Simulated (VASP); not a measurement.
Calculation: PBE GGA, VASP's PBE PAW potentials (set 64) (plane waves; VASP 6.6.1).

The input files of a VASP run:

KPOINTS:
```
K-points
0
gamma
8 8 4
```

INCAR:
```
SYSTEM  =  ZrSe2
PREC  =  Accurate; ENCUT  =  480; LREAL  =  F
LASPH  =  T
EDIFF  =  1E-7; NELM  =  100; ALGO  =  Normal
LMAXMIX  =  4
ISMEAR  =  0; SIGMA  =  0.05
GGA  =  PE
IBRION  =  2; NSW  =  40; ISIF  =  3
EDIFFG  =  -0.01; PSTRESS  =  10
LWAVE  =  F; LCHARG  =  F
```

POSCAR:
```
ZrSe2
1
    1.9013990759    -3.2933200383     0.0000000000
    1.9013990759     3.2933200383     0.0000000000
   -0.0000000000    -0.0000000000     6.7256119047
Zr Se
1 2
Direct
  0.0000000000   0.0000000000   0.0000000000
  0.3333330000   0.6666670000   0.2350660435
  0.6666670000   0.3333330000   0.7649339565
```

POTCAR, in this order: Zr_sv Se (PBE.64 set). Program: vasp_std.

Energy and stress use the plane-wave basis of the starting cell. Without a dispersion term in the relaxation, distances and binding between the weakly bound layers, chains or molecules are unreliable, and so is what depends on them.

Q: Estimate the energy per atom (σ→0), volume per atom.

A: 
```yaml
energy per atom (σ→0): -629.8 kJ/mol-atom
volume_per_atom: 25.96 Å^3/atom
```

File OSZICAR:
```
...
       N       E                     dE             d eps       ncg     rms          rms(c)
DAV:   1    -0.195814293239E+02   -0.19094E-03   -0.41827E-03  1120   0.538E-01    0.433E-02
DAV:   2    -0.195813770086E+02    0.52315E-04   -0.23362E-04  1336   0.902E-02    0.228E-02
DAV:   3    -0.195813670110E+02    0.99976E-05   -0.29409E-05  1464   0.410E-02    0.114E-02
DAV:   4    -0.195813651184E+02    0.18926E-05   -0.56997E-06  1728   0.169E-02    0.608E-03
DAV:   5    -0.195813648706E+02    0.24779E-06   -0.55277E-07  1320   0.535E-03    0.189E-03
DAV:   6    -0.195813647970E+02    0.73626E-07   -0.59884E-08   592   0.187E-03
  15 F= -.19095321E+02 E0= -.19095321E+02  d E =-.230766E-04
```

The compound is ZrSe2 in the 1T layered structure. This run relaxes it under an external pressure of 1 GPa. F and E0 in the last line of OSZICAR therefore include the pressure–volume term (they are enthalpies), while the energy per atom given above leaves it out. Symmetry was kept, so distortions that lower it aren't found.
